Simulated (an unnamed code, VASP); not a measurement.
# NiSeS (1T NiSSe monolayer) in two plane-wave programs, part 2 of 2

Wanted: the spread between two codes on one cell, functional and k mesh. Of the first pair: The structure shown is the end of the unnamed-code relaxation below.

VASP 6.6.1 and the unnamed code.

So far. Step 4 (Side by side): The largest component of a force difference here is 24 meV/Å. A gap on the mesh is an upper bound, since the band edges may lie between its points. Where the cell holds vacuum, a pressure given here is an average over it and none of the material.

**6. VASP: single point, PBE, start cell, pair 2**

Level of this step: PBE, no spin polarisation; plane waves and PAW (Ni, S, Se) (VASP).

The same cell, functional, mesh and smearing now go to VASP, with its own data sets.

The input, INCAR:

```
SYSTEM = NiSeS
PREC = Accurate
ENCUT = 520
EDIFF = 1E-06
NELM = 120
ISMEAR = -1
SIGMA = 0.05
LREAL = .FALSE.
ALGO = Normal
GGA = PE
NBANDS = 17
LASPH = .TRUE.
LORBIT = 11
LWAVE = .FALSE.
LCHARG = .FALSE.
ISIF = 2
GGA_COMPAT = .FALSE.
EFERMI = MIDGAP
```

The input, POSCAR:

```
NiSeS
1.0
    3.2447800000      0.0000000000      0.0000000000
   -1.6223900000      2.8100620000      0.0000000000
    0.0000000000      0.0000000000     15.7200000000
Ni S Se
1 1 1
Direct
    0.0000000000      0.0000000000      0.5053087150
    0.3333333926      0.6666667853      0.5839141858
    0.6666666074      0.3333332147      0.4107770992
```

The input, KPOINTS:

```
Automatic mesh
0
Gamma
6 6 1
0 0 0
```

Potentials, in the order of the species: Ni, S and Se (PBE family, release 64).

Launch:

```console
$ mpirun -np 1 vasp_std
```

Numbers of over 12 decimals in the logs are rounded to 6 here.

The program printed:

```text
[... set-up lines as in an earlier step ...]
 entering main loop
       N       E                     dE             d eps       ncg     rms          rms(c)
DAV:   1     0.148147901035E+03    0.14815E+03   -0.85380E+03   238   0.105E+03
DAV:   2     0.149512162775E+00   -0.14800E+03   -0.14226E+03   324   0.235E+02
DAV:   3    -0.156999002038E+02   -0.15849E+02   -0.15615E+02   280   0.806E+01
DAV:   4    -0.161197998314E+02   -0.41990E+00   -0.41937E+00   331   0.158E+01
[...]
DAV:  22    -0.135438671435E+02   -0.69093E-05   -0.39355E-07   217   0.856E-03    0.179E-03
DAV:  23    -0.135438715561E+02   -0.44127E-05   -0.17897E-07   212   0.279E-03    0.131E-03
DAV:  24    -0.135438723984E+02   -0.84229E-06   -0.51035E-08   208   0.409E-03
   1 F= -.13543872E+02 E0= -.13528747E+02  d E =-.302500E-01
```

Parts of OUTCAR (step 6):

```text
  Total        1.8951227      1.8951228     -0.6029881      0.0000000     -0.0000000      0.0000000
  in kB       21.1833290     21.1833303     -6.7400891      0.0000000     -0.0000000      0.0000000
  external PRESSURE =      11.8755234 kB  Pullay stress =       0.0000000 kB

 POSITION                                       TOTAL-FORCE (eV/Angst)
 -----------------------------------------------------------------------------------
      0.00000      0.00000      7.94345        -0.000000      0.000000     -0.085311
     -0.00000      1.87338      9.17913        -0.000000     -0.000000     -0.171467
      1.62239      0.93669      6.45742         0.000000      0.000000      0.256779
 -----------------------------------------------------------------------------------
    total drift:                               -0.000000     -0.000052      0.000341

  FREE ENERGIE OF THE ION-ELECTRON SYSTEM (eV)
  ---------------------------------------------------
  free  energy   TOTEN  =       -13.5438723984 eV

  energy  without entropy=      -13.5136224139  energy(sigma->0) =      -13.52874741

[... 3 further parts left out ...]
[key lines of the parts left out:]
E-fermi :  -1.0195
```

**7. Differences**

What differs besides the data sets and the points named for the pairs above, as far as they apply: the data sets hold 40 valence electrons in the unnamed code (on its default PAW (the set named soft_2) files) and 22 in VASP; the cutoff is 420 eV in the unnamed code and 520 eV in VASP. Total energies have different zeros and are not compared.

Forces (eV/Å; atoms numbered as in POSCAR):

| atom | unnamed code x, y, z | VASP x, y, z |
| --- | --- | --- |
| Ni1 | 0.000, 0.000, -0.129 | 0.000, 0.000, -0.085 |
| S2 | 0.000, 0.000, -0.185 | 0.000, 0.000, -0.171 |
| Se3 | 0.000, 0.000, 0.314 | 0.000, 0.000, 0.257 |

The forces differ by 24 meV/Å r.m.s., which is 22.8 % of the r.m.s. force of 0.107 eV/Å (both taken over all components). Where the cell holds vacuum, a pressure given here is an average over it and none of the material.

**8. Other set-ups**

Further runs change the set-up of one program: the unnamed code's method, potentials or start, or VASP's data sets, cutoff or form of LDA. The table gives that difference for each run.

| run | r.m.s. force difference (meV/Å) |
| --- | --- |
| as above | 24 |
| VASP with the data sets Ni, S and Se_sv_GW and a cutoff of 620 eV | 19 |

**9. The unnamed code: relaxation, PBE**

This run makes the geometry at which the two programs are then compared.

The structure compared here is the end of the unnamed-code relaxation.

This is the run of step 5 again, met here at its other cell.

**10. VASP: single point, PBE, cell relaxed in part, pair 3**

The same cell, functional, mesh and smearing now go to VASP, with its own data sets.

INCAR: that of step 6 with these lines changed.

```diff
@@ -2,3 +2,3 @@
 PREC = Accurate
-ENCUT = 520
+ENCUT = 600
 EDIFF = 1E-06
```

The input, POSCAR:

```
NiSeS
1.0
    3.4440239127      0.0000000000      0.0000000000
   -1.7220119564      2.9826121997      0.0000000000
    0.0000000000      0.0000000000     15.7200000000
Ni S Se
1 1 1
Direct
    0.0000000000      0.0000000000      0.5033277910
    0.3333333333      0.6666666667      0.5749616834
    0.6666666667      0.3333333333      0.4217105256
```

KPOINTS is that of step 6.

Launch:

```console
$ mpirun -np 1 vasp_std
```

The program printed:

```text
[... set-up lines as in an earlier step ...]
 entering main loop
       N       E                     dE             d eps       ncg     rms          rms(c)
DAV:   1     0.159239304248E+03    0.15924E+03   -0.90537E+03   238   0.115E+03
DAV:   2     0.181255600465E+01   -0.15743E+03   -0.15100E+03   325   0.236E+02
DAV:   3    -0.159275448293E+02   -0.17740E+02   -0.17543E+02   283   0.842E+01
DAV:   4    -0.163913726618E+02   -0.46383E+00   -0.46341E+00   323   0.165E+01
[...]
DAV:  23    -0.137365452799E+02   -0.19872E-05   -0.69211E-08   242   0.173E-03    0.126E-03
DAV:  24    -0.137365468708E+02   -0.15909E-05   -0.96703E-08   199   0.226E-03    0.447E-04
DAV:  25    -0.137365470635E+02   -0.19269E-06   -0.11063E-08   251   0.682E-04
   1 F= -.13736547E+02 E0= -.13736021E+02  d E =-.105257E-02
```

From OUTCAR (step 10):

```text
  Total        0.0379234      0.0379234     -0.0262140     -0.0000000      0.0000000      0.0000000
  in kB        0.3762724      0.3762724     -0.2600928     -0.0000000      0.0000000      0.0000000
  external PRESSURE =       0.1641507 kB  Pullay stress =       0.0000000 kB

 POSITION                                       TOTAL-FORCE (eV/Angst)
 -----------------------------------------------------------------------------------
      0.00000      0.00000      7.91231        -0.000000      0.000000      0.023821
     -0.00000      1.98841      9.03840        -0.000000      0.000000     -0.018315
      1.72201      0.99420      6.62929         0.000000     -0.000000     -0.005505
 -----------------------------------------------------------------------------------
    total drift:                                0.000000      0.000000     -0.000042

  FREE ENERGIE OF THE ION-ELECTRON SYSTEM (eV)
  ---------------------------------------------------
  free  energy   TOTEN  =       -13.7365470635 eV

  energy  without entropy=      -13.7354944900  energy(sigma->0) =      -13.73602078

[... 1 part as in an earlier step ...]

[... 2 further parts left out ...]
[key lines of the parts left out:]
E-fermi :  -1.6027
```

**11. Differences**

What differs besides the data sets and the points named for the pairs above, as far as they apply: the data sets hold 40 valence electrons in the unnamed code (on its default PAW (the set named soft_2) files) and 22 in VASP. Total energies have different zeros and are not compared.

Compared:

| quantity | unnamed code | VASP | difference |
| --- | --- | --- | --- |
| pressure (GPa) | 0.02 | 0.02 | +0.01 |
| gap on the k mesh (eV) | 0.460 | 0.429 | +0.030 |

The largest component of a force difference here is 24 meV/Å. A gap on the mesh is an upper bound, since the band edges may lie between its points. Where the cell holds vacuum, a pressure given here is an average over it and none of the material.

**12. What came out**

| Property | Result |
| --- | --- |
| difference in gap on the k mesh (single point, PBE, cell relaxed in part, pair 1) | 0.033 eV |
| r.m.s. force difference (single point, PBE, cell relaxed in part, pair 1) | 10 meV/Å |
| r.m.s. force difference (single point, PBE, start cell, pair 2) | 24 meV/Å |
| difference in gap on the k mesh (single point, PBE, cell relaxed in part, pair 3) | 0.030 eV |
| r.m.s. force difference (single point, PBE, cell relaxed in part, pair 3) | 10 meV/Å |

The r.m.s. force difference is 24 meV/Å (single point, PBE, start cell, pair 2), beyond the 12 meV/Å picked in this series as the mark of a large difference. The data sets hold unlike numbers of valence electrons (40 in the unnamed code and 22 in VASP), so part of the differences may come from the potentials. For single point, PBE, start cell, pair 2, no further run moves any of the tabulated differences by more than a quarter of its size. 1 further pair of this series is not shown here. How closely two codes agree says nothing of how well the functional describes the real material.

[Lines on the potential files, build, host, timing and source positions are cut from VASP's logs without a mark.]

[Logs are printed without paths, hosts, clocks, repeated set-up lines and the standing remarks that a program may print on its own settings, such as how far it seeks lower states.]

[Hosts, paths, dates, database ids (printed as entryN), source tags and the programs' standing remarks are cut or masked in the printed files.]

[VASP runs that did not converge can be left out without a line of their own.]
